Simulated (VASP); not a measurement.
Here is the system:

```
CELL_PARAMETERS angstrom
      0.00000     3.09292     3.09292
      3.09292     0.00000     3.09292
      3.09292     3.09292     0.00000
ATOMIC_POSITIONS crystal
  In 0.00000 0.00000 0.00000
  As 0.25000 0.25000 0.25000
```

The numbers are results of PBE GGA, VASP's PBE PAW potentials (set 64) (plane waves; VASP 6.6.1), not measurements. Numerical set-up: 480 eV cut-off, 10×10×10 Γ-centred mesh, first-order Methfessel-Paxton smearing of 0.10 eV, potentials In_d As.

Each row applies one change to this cell, which was relaxed at other settings and keeps the small stress of the first row; at a fixed cut-off the stress holds a Pulay part, so it need not integrate to ΔE exactly. Stress is in GPa, positive when the cell is compressed.

```json
[
 {"change": "none", "ΔE (meV/atom)": "0.0", "σxx": "0.07", "σyy": "0.07", "σzz": "0.07", "largest shear component, with its sign (GPa)": "0.00"},
 {"change": "uniaxial strain of +1.0 % along y", "ΔE (meV/atom)": "0.5", "σxx": "-0.30", "σyy": "-0.62", "σzz": "-0.30", "largest shear component, with its sign (GPa)": "0.00"},
 {"change": "biaxial strain of +4.0 % in the yz plane", "ΔE (meV/atom)": "(withheld)", "σxx": "(withheld)", "σyy": "(withheld)", "σzz": "(withheld)", "largest shear component, with its sign (GPa)": "(withheld)"},
 {"change": "biaxial strain of -2.0 % in the yz plane", "ΔE (meV/atom)": "(withheld)", "σxx": "(withheld)", "σyy": "(withheld)", "σzz": "(withheld)", "largest shear component, with its sign (GPa)": "(withheld)"}
]
```

**Question.** Complete the blanks.

**Answer.** 
- biaxial strain of -2.0 % in the yz plane, ΔE (meV/atom): 9.1
- biaxial strain of -2.0 % in the yz plane, σxx: 1.79
- biaxial strain of -2.0 % in the yz plane, σyy: 2.47
- biaxial strain of -2.0 % in the yz plane, σzz: 2.47
- biaxial strain of -2.0 % in the yz plane, largest shear component, with its sign (GPa): 0.00
- biaxial strain of +4.0 % in the yz plane, ΔE (meV/atom): 27.7
- biaxial strain of +4.0 % in the yz plane, σxx: -2.31
- biaxial strain of +4.0 % in the yz plane, σyy: -3.52
- biaxial strain of +4.0 % in the yz plane, σzz: -3.52
- biaxial strain of +4.0 % in the yz plane, largest shear component, with its sign (GPa): 0.00

Failed runs are left out, and for metals the shear rows, which the mesh's noise covers.

The compound is InAs in the zinc blende structure.
